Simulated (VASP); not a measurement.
BePtC3: relaxation of cell and atoms with PBE

Crystal: BePtC3.

```
CELL_PARAMETERS angstrom
3.60830 0.00000 0.00000
0.00000 3.60830 0.00000
0.00000 0.00000 3.60830
ATOMIC_POSITIONS crystal
Be 0.50000 0.50000 0.50000
Pt 0.00000 0.00000 0.00000
C 0.50000 0.50000 0.00000
C 0.00000 0.50000 0.50000
C 0.50000 0.00000 0.50000
```

The cell was built by a generator and needn't be a form met in nature.

The cell isn't the ideal one: species swapped into the Rb3AuO type (Pm-3m, No. 221).

* Program: VASP 6.6.1
* Task: relaxation of cell and atoms
* Functional: PBE
* Potentials or basis: VASP PAW PBE potentials, release 64 (Be, Pt, C)
* Cutoff: 600 eV
* k mesh: 6 × 6 × 6
* Occupations: gaussian, width 0.1 eV
* Spin: no spin polarisation
* Dipole correction: no
* Further INCAR settings: ALGO = Normal; EDIFF = 1e-06; IBRION = 2; EDIFFG = -0.04; NSW = 90; ISIF = 3

* Pressure after relaxing: 0.2 GPa
* Band gap on the k mesh: none (metal or under the smearing width)

Final structure:
```cif
data_structure
_symmetry_space_group_name_H-M 'P 1'
_symmetry_Int_Tables_number 1
_cell_length_a 3.6083
_cell_length_b 3.6083
_cell_length_c 3.6083
_cell_angle_alpha 90.000
_cell_angle_beta 90.000
_cell_angle_gamma 90.000
_cell_volume 46.98
loop_
_atom_site_label
_atom_site_type_symbol
_atom_site_fract_x
_atom_site_fract_y
_atom_site_fract_z
_atom_site_occupancy
Be1 Be 0.50000 0.50000 0.50000 1
Pt1 Pt 0.00000 0.00000 0.00000 1
C1 C 0.50000 0.50000 0.00000 1
C2 C 0.00000 0.50000 0.50000 1
C3 C 0.50000 0.00000 0.50000 1
```

Levels at points of the mesh, in eV from the Fermi level:
```
           k point  band 10  band 11  band 12  band 13  band 14  band 15
(0.00, 0.00, 0.00)    -1.86    -1.86     0.79     0.79     0.79     1.93
(0.50, 0.00, 0.00)    -1.48    -1.20    -1.17    -1.17    -0.72     2.88
(0.50, 0.50, 0.00)    -1.69    -1.08    -0.51    -0.51     2.34     2.55
(0.50, 0.50, 0.50)    -1.19    -1.19    -1.19     0.64     2.44     2.44
```

Wall time 10 s on 1 thread of Intel(R) Xeon(R) 6975P-C (Granite Rapids), on a shared host, peak memory 0.18 GiB.

Caveat: the relaxation stopped at its first step, so nothing moved. Spin-orbit coupling is left out, which matters for the levels of Pt.
